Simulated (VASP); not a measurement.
Computed with r2SCAN meta-GGA, VASP's PBE PAW potentials (set 64) (plane waves; VASP).

Input for VASP

### INCAR
```
LREAL = .FALSE.   ! projection in real space or not
PREC = Accurate
METAGGA = R2SCAN
EDIFF = 1E-6   ! SCF stop (eV)
EDIFFG = -0.02
LWAVE = .FALSE.
IBRION = 2
NSW = 60
ISIF = 3
LASPH = .TRUE.   ! aspherical one-centre terms
SIGMA = 0.05   ! width (eV)
NELM = 100   ! most electronic steps
ISPIN = 2   ! spin-polarised
SYSTEM = RbVF3
ALGO = Normal   ! blocked Davidson
ISMEAR = 0   ! Gaussian
ENCUT = 520   ! plane-wave cut-off (eV)
LORBIT = 10
LMAXMIX = 4
LCHARG = .FALSE.
LMIXTAU = .TRUE.
```

File POSCAR:
```
RbVF3
1.0
  4.1850973239   0.0000000000   0.0000000000
  0.0000000000   4.1850973239   0.0000000000
  0.0000000000   0.0000000000   4.1850973239
Rb V F
1 1 3
Cart
  0.0000000000   0.0000000000   0.0000000000
  2.0925486619   2.0925486619   2.0925486619
  0.0000000000   2.0925486619   2.0925486619
  2.0925486619   0.0000000000   2.0925486619
  2.0925486619   2.0925486619   0.0000000000
```

KPOINTS:
```
Regular mesh
0
gamma
 5 5 5
```

POTCAR, in this order: Rb_sv V_sv F (PBE.64 set). Program: vasp_std. The INCAR's line for the spin-polarised start is left out here.

The run has a spin-polarised start. With one V per cell, the order is ferromagnetic by construction. Other spin orders were not tried in this run.

Question: Predict the energy per atom (σ→0), cell moment.

Answer: 
The energy per atom (σ→0) comes out as -10.551 eV/atom and the cell moment is 3.00 μB.

**OSZICAR**
```
...
DAV:  11    -0.527446039434E+02    0.20167E-03   -0.73218E-03  1286   0.838E-01    0.198E-01
DAV:  12    -0.527511415748E+02   -0.65376E-02   -0.10042E-02  1078   0.888E-01    0.709E-02
DAV:  13    -0.527530779454E+02   -0.19364E-02   -0.15216E-03  1060   0.378E-01    0.405E-02
DAV:  14    -0.527530990083E+02   -0.21063E-04   -0.12645E-04  1204   0.102E-01    0.202E-02
DAV:  15    -0.527531730793E+02   -0.74071E-04   -0.39173E-05  1118   0.516E-02    0.100E-02
DAV:  16    -0.527531746620E+02   -0.15827E-05   -0.12770E-05  1160   0.341E-02    0.422E-03
DAV:  17    -0.527531753352E+02   -0.67313E-06   -0.81537E-07   720   0.912E-03
   1 F= -.52753175E+02 E0= -.52753175E+02  d E =-.527532E+02  mag=     3.0000
```

The structure comes from a computed database's RbVF3 entry (Pm-3m); how it stands against other phases isn't given here. It was relaxed first. The start is the result of an earlier pass.
